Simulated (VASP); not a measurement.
All values below come from modified Becke-Johnson potential (mBJ), VASP's PBE PAW potentials (set 64) (plane waves; VASP).

Input for VASP

INCAR:
```
ALGO = Normal
EDIFF = 1E-6
ENCUT = 400
ISIF = 0
ISMEAR = 0
ISPIN = 2
LASPH = .TRUE.
LCHARG = .FALSE.
LMAXMIX = 4
LMIXTAU = .TRUE.
LORBIT = 10
LREAL = .FALSE.
LWAVE = .FALSE.
METAGGA = MBJ
NELM = 200
PREC = Accurate
SIGMA = 0.05
SYSTEM = MnBr2
```

KPOINTS_OPT:
```
k-points along high-symmetry lines
7
Line-mode
Reciprocal
  0.000000   0.000000   0.000000 ! GAMMA
  0.500000   0.000000   0.000000 ! M

  0.500000   0.000000   0.000000 ! M
  0.333333   0.333333   0.000000 ! K

  0.333333   0.333333   0.000000 ! K
  0.000000   0.000000   0.000000 ! GAMMA

  0.000000   0.000000   0.000000 ! GAMMA
  0.000000   0.000000   0.500000 ! A

  0.000000   0.000000   0.500000 ! A
  0.500000   0.000000   0.500000 ! L

  0.500000   0.000000   0.500000 ! L
  0.333333   0.333333   0.500000 ! H

  0.333333   0.333333   0.500000 ! H
  0.000000   0.000000   0.500000 ! A

  0.500000   0.000000   0.500000 ! L
  0.500000   0.000000   0.000000 ! M

  0.333333   0.333333   0.500000 ! H
  0.333333   0.333333   0.000000 ! K
```

POSCAR:
```
MnBr2
1
    3.8746400506     0.0000000000     0.0000000000
   -1.9373200253     3.3555366454     0.0000000000
    0.0000000000     0.0000000000     6.7550631865
Mn Br
1 2
Direct
  0.0000000000   0.0000000000   0.0000000000
  0.3333330000   0.6666670000   0.2237917528
  0.6666670000   0.3333330000   0.7762082472
```

KPOINTS:
```
K-points
0
G
6 6 4
0 0 0
```

POTCAR, in this order: Mn_pv Br (PBE.64 set). Program: vasp_std. Read from the step before: WAVECAR. The INCAR's line for the spin-polarised start is left out here.

Output of the run:

### OSZICAR
```
...
DAV: 115    -0.516795092350E+04   -0.55119E+04   -0.50378E+04  2781   0.663E+02    0.908E+03
DAV: 116     0.479253708579E+03    0.56472E+04   -0.95102E+03  3049   0.928E+02    0.112E+03
DAV: 117    -0.323357113469E+04   -0.37128E+04   -0.23471E+04  2992   0.958E+02    0.822E+03
DAV: 118     0.501489347113E+03    0.37351E+04   -0.85884E+03  3544   0.931E+02    0.932E+02
DAV: 119    -0.172747531884E+05   -0.17776E+05   -0.12460E+05  3210   0.112E+04    0.145E+03
DAV: 120     0.703374155790E+03    0.17978E+05   -0.74257E+03  2840   0.200E+03    0.669E+02
DAV: 121    -0.399170859599E+04   -0.46951E+04   -0.34584E+04  3191   0.182E+03    0.139E+03
DAV: 122    -0.562547143673E+03    0.34292E+04   -0.11652E+04  3159   0.194E+03    0.140E+03
DAV: 123    -0.302912162182E+03    0.25963E+03   -0.49786E+03  2738   0.163E+03    0.132E+03
DAV: 124     0.672924902305E+03    0.97584E+03   -0.29244E+05  2207   0.255E+04    0.519E+02
DAV: 125     0.247274552098E+03   -0.42565E+03   -0.84485E+03  3488   0.107E+03    0.299E+03
DAV: 126     0.632249138346E+03    0.38497E+03   -0.46199E+03  3088   0.877E+02    0.844E+02
DAV: 127    -0.135417133339E+04   -0.19864E+04   -0.15904E+04  2049   0.177E+03    0.699E+02
DAV: 128    -0.304212306703E+04   -0.16880E+04   -0.35273E+04  3400   0.952E+02    0.327E+03
DAV: 129     0.656310238575E+03    0.36984E+04   -0.85991E+03  2858   0.132E+03    0.935E+02
DAV: 130     0.562315651575E+03   -0.93995E+02   -0.64865E+03  2704   0.138E+03    0.506E+02
DAV: 131     0.461851370975E+02   -0.51613E+03   -0.61399E+03  3339   0.738E+02    0.102E+03
DAV: 132     0.218324994068E+03    0.17214E+03   -0.40983E+03  2766   0.158E+03    0.102E+03
DAV: 133     0.322381629699E+03    0.10406E+03   -0.98647E+03  2415   0.429E+03    0.743E+02
DAV: 134    -0.254219986545E+04   -0.28646E+04   -0.24252E+04  2797   0.258E+03    0.132E+03
DAV: 135     0.363062730993E+03    0.29053E+04   -0.63720E+03  2978   0.108E+03    0.111E+03
DAV: 136    -0.197390117226E+06   -0.19775E+06   -0.13356E+06  3097   0.108E+05    0.169E+03
DAV: 137    -0.117004461504E+05    0.18569E+06   -0.38207E+04  2752   0.666E+03    0.134E+03
DAV: 138     0.716196354568E+03    0.12417E+05   -0.92392E+03  3000   0.144E+03    0.858E+02
DAV: 139     0.295658329481E+03   -0.42054E+03   -0.57746E+03  3545   0.808E+02    0.530E+02
DAV: 140     0.582689110537E+03    0.28703E+03   -0.34648E+03  3095   0.981E+02    0.578E+02
DAV: 141     0.581719265488E+03   -0.96985E+00   -0.92246E+02  2934   0.436E+02    0.567E+02
DAV: 142     0.366110541449E+03   -0.21561E+03   -0.18545E+03  3645   0.658E+02    0.607E+02
DAV: 143     0.557137845276E+03    0.19103E+03   -0.29557E+03  3041   0.141E+03    0.709E+02
DAV: 144     0.523939679468E+03   -0.33198E+02   -0.55644E+02  2524   0.325E+02    0.592E+02
DAV: 145     0.371006388504E+03   -0.15293E+03   -0.31352E+03  3381   0.122E+03    0.649E+02
DAV: 146     0.568030396312E+03    0.19702E+03   -0.26754E+03  2446   0.154E+03    0.734E+02
DAV: 147    -0.467736248407E+04   -0.52454E+04   -0.50516E+04  2691   0.595E+03    0.271E+03
DAV: 148     0.528842371294E+03    0.52062E+04   -0.82361E+03  3175   0.186E+03    0.158E+03
DAV: 149     0.415895544860E+03   -0.11295E+03   -0.30353E+03  2972   0.698E+02    0.921E+02
DAV: 150    -0.874595559277E+03   -0.12905E+04   -0.13367E+04  3624   0.205E+03    0.117E+03
DAV: 151    -0.261691565482E+03    0.61290E+03   -0.10754E+04  3071   0.153E+03    0.118E+03
DAV: 152     0.554996105776E+03    0.81669E+03   -0.33888E+03  2917   0.115E+03    0.954E+02
DAV: 153     0.651088547117E+03    0.96092E+02   -0.39154E+03  2385   0.126E+03    0.126E+03
DAV: 154    -0.112435970990E+04   -0.17754E+04   -0.10733E+04  3576   0.180E+03    0.140E+03
DAV: 155     0.768293902522E+03    0.18927E+04   -0.76124E+03  2636   0.192E+03    0.109E+03
DAV: 156     0.633305079808E+03   -0.13499E+03   -0.20812E+03  3368   0.935E+02    0.123E+03
DAV: 157    -0.537876298574E+02   -0.68709E+03   -0.59065E+03  3000   0.143E+03    0.113E+03
DAV: 158    -0.603978238037E+03   -0.55019E+03   -0.19170E+04  3096   0.355E+03    0.563E+03
DAV: 159     0.800436581723E+03    0.14044E+04   -0.10736E+04  2736   0.147E+03    0.727E+02
DAV: 160     0.625457584038E+03   -0.17498E+03   -0.37012E+03  2992   0.184E+03    0.597E+02
DAV: 161     0.966435053587E+02   -0.52881E+03   -0.66788E+03  3456   0.604E+02    0.102E+03
DAV: 162     0.571590682346E+03    0.47495E+03   -0.44590E+03  2086   0.120E+03    0.107E+03
DAV: 163     0.471386726868E+03   -0.10020E+03   -0.27846E+03  3187   0.857E+02    0.180E+03
DAV: 164     0.590646266766E+03    0.11926E+03   -0.19767E+03  2427   0.144E+03    0.111E+03
DAV: 165     0.399214171495E+03   -0.19143E+03   -0.41738E+03  2826   0.175E+03    0.531E+03
DAV: 166     0.721896629092E+03    0.32268E+03   -0.52251E+03  2544   0.433E+03    0.276E+03
DAV: 167     0.654201083291E+03   -0.67696E+02   -0.32732E+03  2485   0.127E+03    0.312E+03
DAV: 168    -0.898543031004E+03   -0.15527E+04   -0.16015E+04  2944   0.266E+03    0.670E+03
DAV: 169    -0.364674008474E+03    0.53387E+03   -0.12643E+04  2731   0.167E+03    0.949E+03
DAV: 170    -0.135924430344E+04   -0.99457E+03   -0.24188E+04  3602   0.153E+03    0.434E+03
DAV: 171     0.313825123483E+03    0.16731E+04   -0.12483E+04  3186   0.194E+03    0.153E+03
DAV: 172     0.427815051815E+02   -0.27104E+03   -0.16858E+04  2824   0.298E+03    0.142E+03
DAV: 173     0.674371536803E+03    0.63159E+03   -0.13198E+04  2462   0.214E+03    0.210E+03
DAV: 174     0.709751596074E+03    0.35380E+02   -0.56041E+03  2219   0.114E+03    0.800E+02
DAV: 175     0.175389787116E+03   -0.53436E+03   -0.93010E+03  3025   0.197E+03    0.394E+03
DAV: 176     0.719881610235E+03    0.54449E+03   -0.63454E+03  3271   0.296E+03    0.114E+03
DAV: 177     0.774319839071E+03    0.54438E+02   -0.38558E+03  2472   0.195E+03    0.970E+02
DAV: 178     0.707890348629E+03   -0.66429E+02   -0.31596E+03  2733   0.116E+03    0.111E+03
DAV: 179    -0.492198501232E+03   -0.12001E+04   -0.10229E+04  2540   0.361E+03    0.107E+03
DAV: 180     0.759523409672E+03    0.12517E+04   -0.38312E+03  2542   0.822E+02    0.866E+02
DAV: 181     0.241284121970E+03   -0.51824E+03   -0.23248E+04  2739   0.123E+04    0.568E+03
DAV: 182     0.364181011659E+03    0.12290E+03   -0.15216E+04  2950   0.443E+03    0.100E+03
DAV: 183    -0.671530929358E+04   -0.70795E+04   -0.75728E+04  3087   0.238E+03    0.394E+03
DAV: 184     0.127243114967E+03    0.68426E+04   -0.14523E+04  2973   0.118E+03    0.914E+02
DAV: 185    -0.783459093679E+05   -0.78473E+05   -0.77128E+05  2445   0.934E+03    0.125E+03
DAV: 186    -0.405948352336E+05    0.37751E+05   -0.26113E+05  3173   0.113E+04    0.452E+03
DAV: 187     0.910343292411E+03    0.41505E+05   -0.19408E+04  2876   0.251E+03    0.119E+03
DAV: 188     0.868575852658E+03   -0.41767E+02   -0.83675E+03  2760   0.175E+03    0.819E+02
DAV: 189    -0.279011357930E+04   -0.36587E+04   -0.37367E+04  2941   0.329E+03    0.965E+02
DAV: 190     0.292414190926E+03    0.30825E+04   -0.14858E+04  3137   0.132E+03    0.163E+03
DAV: 191    -0.261718004866E+03   -0.55413E+03   -0.14449E+04  2896   0.174E+03    0.132E+03
DAV: 192     0.628174815374E+03    0.88989E+03   -0.71706E+03  3119   0.139E+03    0.114E+03
DAV: 193     0.128904695130E+03   -0.49927E+03   -0.12707E+04  2880   0.288E+03    0.295E+03
DAV: 194    -0.394270587916E+04   -0.40716E+04   -0.44823E+04  3496   0.212E+03    0.510E+03
DAV: 195    -0.260455520034E+04    0.13382E+04   -0.48758E+04  2893   0.244E+03    0.111E+03
DAV: 196    -0.169159338848E+04    0.91296E+03   -0.29347E+04  3022   0.308E+03    0.101E+03
DAV: 197    -0.569626282940E+03    0.11220E+04   -0.13511E+04  3043   0.145E+03    0.135E+03
DAV: 198     0.642609765565E+03    0.12122E+04   -0.39358E+03  2727   0.105E+03    0.117E+03
DAV: 199     0.147494163252E+02   -0.62786E+03   -0.74211E+03  3322   0.224E+03    0.149E+03
DAV: 200     0.221492545436E+03    0.20674E+03   -0.52673E+03  3154   0.128E+03
   1 F= 0.22149255E+03 E0= 0.22149363E+03  d E =-.216424E-02  mag=     1.9832
       N       E                     dE             ncg
       N       E                     dE             ncg
       N       E                     dE             ncg
```

**OUTCAR**
```
------------------------ aborting loop EDIFF was not reached (unconverged)  ----------------------------
  volume of cell :       87.83
      direct lattice vectors                 reciprocal lattice vectors
     3.874640051  0.000000000  0.000000000     0.258088490  0.149007462  0.000000000
    -1.937320025  3.355536645  0.000000000     0.000000000  0.298014924  0.000000000
     0.000000000  0.000000000  6.755063187     0.000000000  0.000000000  0.148037105
 POSITION                                       TOTAL-FORCE (eV/Angst)
 -----------------------------------------------------------------------------------
      0.00000      0.00000      0.00000        -0.000000      0.000000      0.000000
     -0.00000      2.23703      1.51173        -0.000000     -0.000000     68.154164
      1.93732      1.11851      5.24334         0.000000      0.000000    -68.154164
 -----------------------------------------------------------------------------------
    total drift:                               -0.000000     -0.000000     -0.000000
  FREE ENERGIE OF THE ION-ELECTRON SYSTEM (eV)
  ---------------------------------------------------
  free  energy   TOTEN  =       221.4925454363 eV

  energy  without entropy=      221.4947096773  energy(sigma->0) =      221.49362756

     CMBJ =    1.0000

     CMBJA=   -0.0120

     CMBJB=    1.0230

     CMBJE=    0.5000

    CMBJ =    2.0000

 total charge

# of ion       s       p       d       tot
------------------------------------------
    1       16.609  11.190   3.920  31.719
    2        1.812   2.886   0.717   5.415
    3        1.812   2.886   0.717   5.415
--------------------------------------------------
tot         20.234  16.963   5.354  42.550

 magnetization (x)

# of ion       s       p       d       tot
------------------------------------------
    1        0.134  -5.074  -3.241  -8.181
    2        0.503   1.598   0.411   2.511
    3        0.503   1.598   0.411   2.511
--------------------------------------------------
tot          1.139  -1.878  -2.419  -3.158
```
(Selected blocks of OUTCAR.)

**stdout**
```
...
DAV: 188     0.868575852658E+03   -0.41767E+02   -0.83675E+03  2760   0.175E+03    0.819E+02
DAV: 189    -0.279011357930E+04   -0.36587E+04   -0.37367E+04  2941   0.329E+03    0.965E+02
DAV: 190     0.292414190926E+03    0.30825E+04   -0.14858E+04  3137   0.132E+03    0.163E+03
DAV: 191    -0.261718004866E+03   -0.55413E+03   -0.14449E+04  2896   0.174E+03    0.132E+03
DAV: 192     0.628174815374E+03    0.88989E+03   -0.71706E+03  3119   0.139E+03    0.114E+03
DAV: 193     0.128904695130E+03   -0.49927E+03   -0.12707E+04  2880   0.288E+03    0.295E+03
DAV: 194    -0.394270587916E+04   -0.40716E+04   -0.44823E+04  3496   0.212E+03    0.510E+03
DAV: 195    -0.260455520034E+04    0.13382E+04   -0.48758E+04  2893   0.244E+03    0.111E+03
DAV: 196    -0.169159338848E+04    0.91296E+03   -0.29347E+04  3022   0.308E+03    0.101E+03
DAV: 197    -0.569626282940E+03    0.11220E+04   -0.13511E+04  3043   0.145E+03    0.135E+03
DAV: 198     0.642609765565E+03    0.12122E+04   -0.39358E+03  2727   0.105E+03    0.117E+03
DAV: 199     0.147494163252E+02   -0.62786E+03   -0.74211E+03  3322   0.224E+03    0.149E+03
DAV: 200     0.221492545436E+03    0.20674E+03   -0.52673E+03  3154   0.128E+03

 -----------------------------------------------------------------------------
|                                                                             |
|           W    W    AA    RRRRR   N    N  II  N    N   GGGG   !!!           |
|           W    W   A  A   R    R  NN   N  II  NN   N  G    G  !!!           |
|           W    W  A    A  R    R  N N  N  II  N N  N  G       !!!           |
|           W WW W  AAAAAA  RRRRR   N  N N  II  N  N N  G  GGG   !            |
|           WW  WW  A    A  R   R   N   NN  II  N   NN  G    G                |
|           W    W  A    A  R    R  N    N  II  N    N   GGGG   !!!           |
|                                                                             |
|     The electronic self-consistency was not achieved in the given           |
|     number of steps (NELM). The forces and other quantities evaluated       |
|     might not be reliable so examine the results carefully. If you find     |
|     spurious results, we suggest increasing NELM, if you were close to      |
|     convergence or switching to a different ALGO or adjusting the           |
|     density mixing parameters otherwise.                                    |
|                                                                             |
 -----------------------------------------------------------------------------

   1 F= 0.22149255E+03 E0= 0.22149363E+03  d E =-.216424E-02  mag=     1.9832
 Start KPOINTS_OPT (optional k-point list driver)
k-point batch [1-24\63]
       N       E                     dE             ncg
k-point batch [25-48\63]
       N       E                     dE             ncg
k-point batch [49-63\63]
       N       E                     dE             ncg
```

The run did not converge; its last values are not results.

mBJ is a potential without an energy functional, so only the levels count. The run has a spin-polarised start. Without a dispersion term in the relaxation, distances and binding between the weakly bound layers, chains or molecules are unreliable, and so is what depends on them. Other spin orders were not tried in this run.

The structure comes from a computed database's MnBr2 entry (P-3m1); how it stands against other phases isn't given here. It was relaxed first. The k-mesh is coarse (spacing up to 0.31 per Å, 2π included), so the numbers may not be converged in it. The cell's shape comes from a PBE relaxation.
